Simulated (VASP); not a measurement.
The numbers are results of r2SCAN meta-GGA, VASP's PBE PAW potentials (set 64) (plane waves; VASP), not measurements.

The input files of a VASP run:

### POSCAR
```
Na
1
   -2.1300000000     2.1300000000     2.1300000000
    2.1300000000    -2.1300000000     2.1300000000
    2.1300000000     2.1300000000    -2.1300000000
Na
1
Direct
  0.0000000000   0.0000000000   0.0000000000
```

### INCAR
```
! general
SYSTEM =Na
PREC   =Accurate
ENCUT  =520
LREAL  =.FALSE.
LASPH  =.TRUE.

! electronic loop
EDIFF  =1E-6
NELM   =100
ALGO   =Normal
LMIXTAU=.TRUE.

! smearing
ISMEAR =1
SIGMA  =0.1

! functional
METAGGA=R2SCAN

! ions
IBRION =2
NSW    =60
ISIF   =3
EDIFFG =-0.01

! output
LWAVE  =.FALSE.
LCHARG =.FALSE.
```

KPOINTS:
```
Automatic mesh
0
Gamma
11 11 11
0 0 0
```

POTCAR, in this order: Na_pv (PBE.64 set). Program: vasp_std.

### Question
Estimate the energy per atom (σ→0), volume per atom, band gap (on the k-mesh).

### Answer

```
Item                                                        Result
------------------------  ----------------------------------------
energy per atom (σ→0)                               -3.557 eV/atom
band gap (on the k-mesh)  none (metal, semimetal or under 0.01 eV)
volume per atom                                      38.45 Å³/atom
```

**OSZICAR**
```
...
DAV:   1    -0.355773922344E+01   -0.12339E-02   -0.35645E-02   784   0.439E+00    0.222E-01
DAV:   2    -0.355695526859E+01    0.78395E-03   -0.98698E-04   791   0.664E-01    0.113E-01
DAV:   3    -0.355676859782E+01    0.18667E-03   -0.58576E-04   791   0.423E-01    0.143E-02
DAV:   4    -0.355686762229E+01   -0.99024E-04   -0.52299E-04   791   0.187E-01    0.374E-03
DAV:   5    -0.355672042353E+01    0.14720E-03   -0.57121E-05   784   0.838E-02    0.182E-03
DAV:   6    -0.355670330761E+01    0.17116E-04   -0.13579E-05   791   0.459E-02    0.587E-04
DAV:   7    -0.355670420038E+01   -0.89277E-06   -0.37769E-06   791   0.295E-02
   2 F= -.35567042E+01 E0= -.35565794E+01  d E =-.199721E-03
```

The compound is Na in the bcc structure. This run relaxes it. Symmetry was kept, so distortions that lower it aren't found.
